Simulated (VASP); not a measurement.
# ZrHg3 (Pm-3m) in VASP: further runs

The runs below take ZrHg3 through single point, with PBEsol.

Everything below comes from runs of VASP 6.6.1. Logs are shortened: lines on timing, memory, paths and dates and some standing lists are left out, and cuts for length are marked.

### Step 1. The cell of the first run

The structure is cubic, space group Pm-3m (No. 221). Conventional cell: a = 4.381 Å, b = 4.381 Å, c = 4.381 Å, α = 90.00°, β = 90.00°, γ = 90.00°. Zr (site symmetry m-3m) has 12 Hg at 3.10 Å within 4.1 Å. Within 4.1 Å of Hg (site symmetry 4/mmm) lie 4 Zr at 3.10 Å and 8 Hg at 3.10 Å.

### Step 2. Single point, PBEsol

The input, INCAR:

```
SYSTEM = ZrHg3
PREC = Accurate
ENCUT = 500
EDIFF = 1E-6
ISMEAR = -1
SIGMA = 0.1
LREAL = .FALSE.
LASPH = .TRUE.
NELM = 120
ALGO = Normal
ISIF = 2
LWAVE = .FALSE.
LCHARG = .FALSE.
GGA = PS
NBANDS = 32
GGA_COMPAT = .FALSE.
```

The input, KPOINTS:

```
regular mesh
0
G
  5 5 5
  0 0 0
```

The input, POSCAR:

```
ZrHg3
1.0
    4.3813896687      0.0000000000      0.0000000000
    0.0000000000      4.3813896687      0.0000000000
    0.0000000000      0.0000000000      4.3813896687
Zr Hg
1 3
Direct
    0.0000000000      0.0000000000      0.0000000000
    0.0000000000      0.5000000000      0.5000000000
    0.5000000000      0.0000000000      0.5000000000
    0.5000000000      0.5000000000      0.0000000000
```

Potentials or basis: VASP PAW PBE potentials, release 64 (Zr_sv, Hg).

The run is started by

```
$ cat potpaw_PBE.64/Zr_sv/POTCAR potpaw_PBE.64/Hg/POTCAR > POTCAR
$ mpirun -np 1 vasp_std > vasp.out
```

OUTCAR:

```text
SYSTEM = ZrHg3
   PREC = Accurate
   ENCUT = 500
   EDIFF = 1E-6
   ISMEAR = -1
   LREAL = .FALSE.
   LASPH = .TRUE.
   NELM = 120
   ISIF = 2
   GGA = PS

 ion  position               nearest neighbor table
   1  0.000  0.000  0.000-   2 3.10   3 3.10   4 3.10   2 3.10   3 3.10   2 3.10   4 3.10   2 3.10
                             3 3.10   4 3.10   3 3.10   4 3.10
   2  0.000  0.500  0.500-   1 3.10   3 3.10   4 3.10   1 3.10   4 3.10   1 3.10   3 3.10   1 3.10
                             3 3.10   4 3.10   4 3.10   3 3.10
   3  0.500  0.000  0.500-   1 3.10   2 3.10   4 3.10   1 3.10   4 3.10   2 3.10   4 3.10   4 3.10
                             1 3.10   2 3.10   1 3.10   2 3.10
   4  0.500  0.500  0.000-   1 3.10   2 3.10   3 3.10   2 3.10   3 3.10   1 3.10   3 3.10   3 3.10
                             1 3.10   2 3.10   2 3.10   1 3.10

  LATTYP: Found a simple cubic cell.
 ALAT       =     4.3813896687

  Lattice vectors:

 A1 = (   4.3813896687,   0.0000000000,   0.0000000000)
 A2 = (   0.0000000000,   4.3813896687,   0.0000000000)
 A3 = (   0.0000000000,   0.0000000000,   4.3813896687)

Analysis of symmetry for initial positions (statically):
=====================================================================
 Subroutine PRICEL returns:
 Original cell was already a primitive cell.

 Routine SETGRP: Setting up the symmetry group for a
 simple cubic supercell.

 Subroutine GETGRP returns: Found 48 space group operations
 (whereof 48 operations were pure point group operations)
 out of a pool of 48 trial point group operations.

The static configuration has the point symmetry O_h .

Analysis of symmetry for dynamics (positions and initial velocities):
=====================================================================
 Subroutine PRICEL returns:
 Original cell was already a primitive cell.

 Routine SETGRP: Setting up the symmetry group for a
 simple cubic supercell.

 Subroutine GETGRP returns: Found 48 space group operations
 (whereof 48 operations were pure point group operations)
 out of a pool of 48 trial point group operations.

The dynamic configuration has the point symmetry O_h .

 Subroutine INISYM returns: Found 48 space group operations
 (whereof 48 operations are pure point group operations),
 and found     1 'primitive' translations

----------------------------------------------------------------------------------------

                                     Primitive cell

  volume of cell :      84.1077

  direct lattice vectors                    reciprocal lattice vectors
     4.381389669  0.000000000  0.000000000     0.228238088  0.000000000  0.000000000
     0.000000000  4.381389669  0.000000000     0.000000000  0.228238088  0.000000000
     0.000000000  0.000000000  4.381389669     0.000000000  0.000000000  0.228238088

  length of vectors
     4.381389669  4.381389669  4.381389669     0.228238088  0.228238088  0.228238088

  position of ions in fractional coordinates (direct lattice)
     0.000000000  0.000000000  0.000000000
     0.000000000  0.500000000  0.500000000
     0.500000000  0.000000000  0.500000000
     0.500000000  0.500000000  0.000000000

  ion indices of the primitive-cell ions
   primitive index   ion index
                 1           1
                 2           2
                 3           3
                 4           4

----------------------------------------------------------------------------------------

 KPOINTS: regular mesh

Automatic generation of k-mesh.
 Grid dimensions read from file:
 generate k-points for:    5    5    5

 Generating k-lattice:

  Cartesian coordinates                     Fractional coordinates (reciprocal lattice)
     0.045647618  0.000000000  0.000000000     0.200000000  0.000000000  0.000000000
     0.000000000  0.045647618  0.000000000     0.000000000  0.200000000  0.000000000
     0.000000000  0.000000000  0.045647618     0.000000000  0.000000000  0.200000000

  Length of vectors
     0.045647618  0.045647618  0.045647618

  Shift w.r.t. Gamma in fractional coordinates (k-lattice)
     0.000000000  0.000000000  0.000000000

 Subroutine IBZKPT returns following result:
 ===========================================

 Found     10 irreducible k-points:

 Following reciprocal coordinates:
            Coordinates               Weight
  0.000000  0.000000  0.000000      1.000000
  0.200000  0.000000  0.000000      6.000000
  0.400000  0.000000  0.000000      6.000000
  0.200000  0.200000  0.000000     12.000000
  0.400000  0.200000  0.000000     24.000000
  0.400000  0.400000  0.000000     12.000000
  0.200000  0.200000  0.200000      8.000000
  0.400000  0.200000  0.200000     24.000000
  0.400000  0.400000  0.200000     24.000000
  0.400000  0.400000  0.400000      8.000000
   k-points           NKPTS =     10   k-points in BZ     NKDIM =     10   number of bands    NBANDS=     32
   number of dos      NEDOS =    301   number of ions     NIONS =      4
   total plane-waves  NPLWV =  32768
   dimension x,y,z NGX =    32 NGY =   32 NGZ =   32
   dimension x,y,z NGXF=    64 NGYF=   64 NGZF=   64
   ions per type =               1   3
   NGX,Y,Z   is equivalent  to a cutoff of  12.14, 12.14, 12.14 a.u.
   NGXF,Y,Z  is equivalent  to a cutoff of  24.28, 24.28, 24.28 a.u.
 SYSTEM =  ZrHg3
   PREC   = accura    normal or accurate (medium, high low for compatibility)
   ISTART =      0    job   : 0-new  1-cont  2-samecut
   ICHARG =      2    charge: 1-file 2-atom 10-const
   ISPIN  =      1    spin polarized calculation?
   LNONCOLLINEAR =      F non collinear calculations
   LSORBIT =      F    spin-orbit coupling
   LASPH  =      T    aspherical Exc in radial PAW
   ENCUT  =  500.0 eV  36.75 Ry    6.06 a.u.   7.99  7.99  7.99*2*pi/ulx,y,z
   NELM   =    120;   NELMIN=  2; NELMDL= -5     # of ELM steps
   EDIFF  = 0.1E-05   stopping-criterion for ELM
   LREAL  =      F    real-space projection
   EDIFFG = 0.1E-04   stopping-criterion for IOM
   NSW    =      0    number of steps for IOM
   IBRION =     -1    ionic relax: 0-MD 1-quasi-New 2-CG
   NFREE  =      0    steps in history (QN), initial steepest desc. (CG)
   ISIF   =      2    stress and relaxation
   ISYM   =      2    0-nonsym 1-usesym 2-fastsym
   POTIM  = 0.5000    time-step for ionic-motion
   TEBEG  =    0.0;   TEEND  =   0.0 temperature during run
   PSTRESS=    0.0 pullay stress
   NELECT =      48.0000    total number of electrons
   NUPDOWN=      -1.0000    fix difference up-down
   EMIN   =  10.00;   EMAX   =-10.00  energy-range for DOS
   EFERMI =   0.00;   METHOD = LEGACY
   ISMEAR =    -1;   SIGMA  =   0.10  broadening in eV -4-tet -1-fermi 0-gaus
   EFERMI_NEDOS =   21; number of points for ismear=-14 and -15
   IALGO  =     38    algorithm
   IMIX   =      4    mixing-type and parameters
     AMIX     =   0.40;   BMIX     =  1.00
     AMIX_MAG =   1.60;   BMIX_MAG =  1.00
  volume/ion in A,a.u.               =      21.03       141.90
  Fermi-wavevector in a.u.,A,eV,Ry     =   1.357928  2.566112 25.088709  1.843968
  Thomas-Fermi vector in A             =   2.484805
   LORBIT       =      0    0 simple, 1 ext, 2 COOP (PROOUT), +10 PAW based schemes
   GGA     = PS    functional components
   LHFCALC =     F    Hartree Fock is set to
   AEXX    =    0.0000 exact exchange contribution
   IVDW    =     0    specifies the selected vdW correction
   LEPSILON=     F    determine dielectric tensor
   LRPA    =     F    only Hartree local field effects (RPA)
 non-spin polarized calculation
  energy-cutoff  :      500.00
  volume of cell :       84.11
 maximum number of plane-waves:      2158
 NGX is ok and might be reduce to    32
   NGX = 15   NGY = 15   NGZ = 15

 number of electron      47.9999984 magnetization

 Free energy of the ion-electron system (eV)
  ---------------------------------------------------
  ext. energy  EPLUGINS =         0.00000000
  ---------------------------------------------------
  free energy    TOTEN  =       -11.53511350 eV

  energy without entropy =      -11.41043749  energy(sigma->0) =      -11.47277550

 E-fermi :   5.2327     XC(G=0): -11.7210

 val. band max:        5.2090562775   @ k =   0.2000   0.2000   0.0000
 cond. band min:       5.2447065131   @ k =   0.2000   0.2000   0.0000
 fundamental gap:      0.0356502356
 Fermi energy:         5.2327272351

 k-point     1 :       0.0000    0.0000    0.0000
  band No.  band energies     occupation
      1     -44.0197      2.00000
      2     -22.0585      2.00000
      3     -22.0585      2.00000
      4     -22.0585      2.00000
      5      -4.2678      2.00000
      6      -3.1282      2.00000
[... 24 lines left out ...]
     31      11.3890      0.00000
     32      11.9635      0.00000

 k-point     2 :       0.2000    0.0000    0.0000
  band No.  band energies     occupation
      1     -44.0194      2.00000
      2     -22.0692      2.00000
      3     -22.0592      2.00000
      4     -22.0592      2.00000
      5      -3.8995      2.00000
      6      -2.9622      2.00000
[... 24 lines left out ...]
     31      12.2385      0.00000
     32      12.2385      0.00000

 k-point     3 :       0.4000    0.0000    0.0000
  band No.  band energies     occupation
      1     -44.0189      2.00000
      2     -22.0864      2.00000
      3     -22.0603      2.00000
      4     -22.0603      2.00000
      5      -3.1130      2.00000
      6      -2.7981      2.00000
[... 24 lines left out ...]
     31      11.1950      0.00000
     32      11.1950      0.00000

 k-point     4 :       0.2000    0.2000    0.0000
  band No.  band energies     occupation
      1     -44.0191      2.00000
      2     -22.0707      2.00000
      3     -22.0670      2.00000
      4     -22.0599      2.00000
      5      -3.5790      2.00000
      6      -2.8451      2.00000
[... 24 lines left out ...]
     31      11.4321      0.00000
     32      12.8899      0.00000

 k-point     5 :       0.4000    0.2000    0.0000
  band No.  band energies     occupation
      1     -44.0186      2.00000
      2     -22.0845      2.00000
      3     -22.0683      2.00000
      4     -22.0609      2.00000
      5      -2.9072      2.00000
      6      -2.6877      2.00000
[... 24 lines left out ...]
     31      11.6110      0.00000
     32      11.7460      0.00000

 k-point     6 :       0.4000    0.4000    0.0000
  band No.  band energies     occupation
      1     -44.0183      2.00000
      2     -22.0820      2.00000
      3     -22.0806      2.00000
      4     -22.0619      2.00000
      5      -2.6847      2.00000
      6      -2.4572      2.00000
[... 24 lines left out ...]
     31      10.9541      0.00000
     32      12.2714      0.00000

 k-point     7 :       0.2000    0.2000    0.2000
  band No.  band energies     occupation
      1     -44.0189      2.00000
      2     -22.0722      2.00000
      3     -22.0667      2.00000
      4     -22.0667      2.00000
      5      -3.3856      2.00000
      6      -2.7526      2.00000
[... 24 lines left out ...]
     31      10.8662      0.00000
     32      13.0965      0.00000

 k-point     8 :       0.4000    0.2000    0.2000
  band No.  band energies     occupation
      1     -44.0184      2.00000
      2     -22.0827      2.00000
      3     -22.0696      2.00000
      4     -22.0662      2.00000
      5      -3.0168      2.00000
      6      -2.6171      2.00000
[... 24 lines left out ...]
     31      11.7863      0.00000
     32      12.7038      0.00000

 k-point     9 :       0.4000    0.4000    0.2000
  band No.  band energies     occupation
      1     -44.0181      2.00000
      2     -22.0802      2.00000
      3     -22.0786      2.00000
      4     -22.0671      2.00000
      5      -2.9505      2.00000
      6      -2.7015      2.00000
[... 24 lines left out ...]
     31      10.3279      0.00000
     32      12.4555      0.00000

 k-point    10 :       0.4000    0.4000    0.4000
  band No.  band energies     occupation
      1     -44.0179      2.00000
      2     -22.0774      2.00000
      3     -22.0754      2.00000
      4     -22.0754      2.00000
      5      -3.1307      2.00000
      6      -2.9796      2.00000
[... 24 lines left out ...]
     31       9.3618      0.00000
     32      10.7102      0.00000

------------------------ aborting loop because EDIFF is reached ----------------------------------------

  FORCE on cell =-STRESS in cart. coord.  units (eV):
  Direction    XX          YY          ZZ          XY          YZ          ZX
  --------------------------------------------------------------------------------------
  -------------------------------------------------------------------------------------
  Total       -0.3707581     -0.3707581     -0.3707581      0.0000000     -0.0000000      0.0000000
  in kB       -7.0626165     -7.0626165     -7.0626165      0.0000000     -0.0000000      0.0000000
  external PRESSURE =      -7.0626165 kB  Pullay stress =       0.0000000 kB

 VOLUME and BASIS-vectors are now :
 -----------------------------------------------------------------------------
  energy-cutoff  :      500.00
  volume of cell :       84.11
      direct lattice vectors                 reciprocal lattice vectors
     4.381389669  0.000000000  0.000000000     0.228238088  0.000000000  0.000000000
     0.000000000  4.381389669  0.000000000     0.000000000  0.228238088  0.000000000
     0.000000000  0.000000000  4.381389669     0.000000000  0.000000000  0.228238088

 POSITION                                       TOTAL-FORCE (eV/Angst)
 -----------------------------------------------------------------------------------
      0.00000      0.00000      0.00000         0.000000      0.000000      0.000000
      0.00000      2.19069      2.19069         0.000000      0.000000      0.000000
      2.19069      0.00000      2.19069         0.000000      0.000000      0.000000
      2.19069      2.19069      0.00000         0.000000      0.000000      0.000000
 -----------------------------------------------------------------------------------
    total drift:                                0.000000     -0.000000     -0.000000

  FREE ENERGIE OF THE ION-ELECTRON SYSTEM (eV)
  ---------------------------------------------------
  free  energy   TOTEN  =       -11.5351134992 eV

  energy  without entropy=      -11.4104374948  energy(sigma->0) =      -11.47277550
```

Wall time 27 s (1 thread of Intel Xeon 8481C, shared host); peak memory 0.18 GiB.

What came out:

| Item | Value |
| --- | --- |
| Free energy | -11.5351 eV |
| Pressure | -0.7 GPa |
| Band gap on the k mesh | zero (bands 24 and 25 overlap by 1.30 eV) |

Levels at points of the mesh, in eV from the Fermi level:
```tsv
k point	band 21	band 22	band 23	band 24	band 25	band 26	band 27	band 28
(0.00, 0.00, 0.00)	-0.95	-0.95	0.04	0.04	0.04	2.13	2.13	2.13
```

Caveat: the PAW data sets were made with another functional, which shifts forces and pressure a little; spin-orbit coupling is left out, which moves the levels of the heavy elements.

### Step 3. Single point, PBEsol

This run uses another cell than the first one, of 20.82 Å³/atom.

The input, INCAR:

```
SYSTEM = ZrHg3
PREC = Accurate
ENCUT = 500
EDIFF = 1E-6
ISMEAR = -1
SIGMA = 0.1
LREAL = .False.
LASPH = .True.
NELM = 120
ALGO = Normal
ISIF = 2
LWAVE = .False.
LCHARG = .False.
GGA = PS
NBANDS = 32
GGA_COMPAT = .False.
```

The input, KPOINTS:

```
regular mesh
0
Gamma
  4 4 4
  0 0 0
```

The input, POSCAR:

```
ZrHg3
1.0
    4.3668816497      0.0000000000      0.0000000000
    0.0000000000      4.3668816497      0.0000000000
    0.0000000000      0.0000000000      4.3668816497
Zr Hg
1 3
Direct
    0.0000000000      0.0000000000      0.0000000000
    0.0000000000      0.5000000000      0.5000000000
    0.5000000000      0.0000000000      0.5000000000
    0.5000000000      0.5000000000      0.0000000000
```

Potentials or basis: VASP PAW PBE potentials, release 64 (Zr_sv, Hg).

The run is started by

```
$ cat potpaw_PBE.64/Zr_sv/POTCAR potpaw_PBE.64/Hg/POTCAR > POTCAR
$ mpirun -np 1 vasp_std > vasp.out
```

Wall time 14 s (1 thread of Intel Xeon (Emerald Rapids), shared host); peak memory 0.18 GiB.

It converged, with:

```yaml
Free_energy: -11.4645 eV
Pressure: 0.5 GPa
Band_gap_on_the_k_mesh: zero (bands 24 and 25 overlap by 1.48 eV)
```

Levels at points of the mesh, in eV from the Fermi level:
| k point | band 22 | band 23 | band 24 | band 25 | band 26 | band 27 |
| --- | --- | --- | --- | --- | --- | --- |
| (0.00, 0.00, 0.00) | -0.91 | 0.03 | 0.03 | 0.03 | 2.23 | 2.23 |
| (0.50, 0.00, 0.00) | -0.49 | -0.49 | -0.13 | 0.58 | 1.51 | 2.10 |
| (0.50, 0.50, 0.00) | -3.61 | -2.97 | 0.21 | 0.21 | 1.73 | 2.58 |
| (0.50, 0.50, 0.50) | -2.69 | -2.27 | -1.27 | -1.27 | -1.27 | 2.31 |

Caveat: the PAW data sets were made with another functional, which shifts forces and pressure a little; spin-orbit coupling is left out, which moves the levels of the heavy elements.

The gap in the log of VASP goes by the Fermi energy; the results here count the filled bands.